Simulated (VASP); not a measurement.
LiBr (rock salt), at 1.04 of the tabulated volume:

```xyz
2
Lattice="0.0000 2.7862 2.7862 2.7862 0.0000 2.7862 2.7862 2.7862 0.0000" Properties=species:S:1:pos:R:3 pbc="T T T"
Li     0.0000     0.0000     0.0000
Br     2.7862     2.7862     2.7862
```

The lowest empty band near Γ, direction [100], from PBE with spin-orbit coupling in VASP (PAW); its two spin partners are averaged. The gap over the points computed is 4.61 eV, and the next band on that side lies 5.68 eV away at the edge.

Run with 520 eV cut-off, 9×9×9 Γ-centred mesh, Gaussian smearing of 0.050 eV, potentials Li_sv Br.

| distance from the edge in k (1/Å) | distance in energy (meV) |
|---|---|
| 0.018 | 3.5 |
| 0.025 | 6.9 |
| 0.035 | 13.5 |
| 0.050 | 27.4 |
| 0.070 | 53.2 |

Problem. Fit the parabola E = ħ²k²/2m* by least squares (ħ²/2m0 = 3.810 eV Å²) and predict the row at 0.095 1/Å.

Solution. The electron mass is m* = 0.350 m0, and so 98.3 meV. The run gave 97.1 meV, -1.2 meV from the fit: away from the edge the band rises more slowly than a parabola.

Left out are points under 3 meV from the edge, since the levels carry 0.1 meV, and points farther than half the way to the next band.

The compound is LiBr in the rock salt structure. The cell was not relaxed at this level.
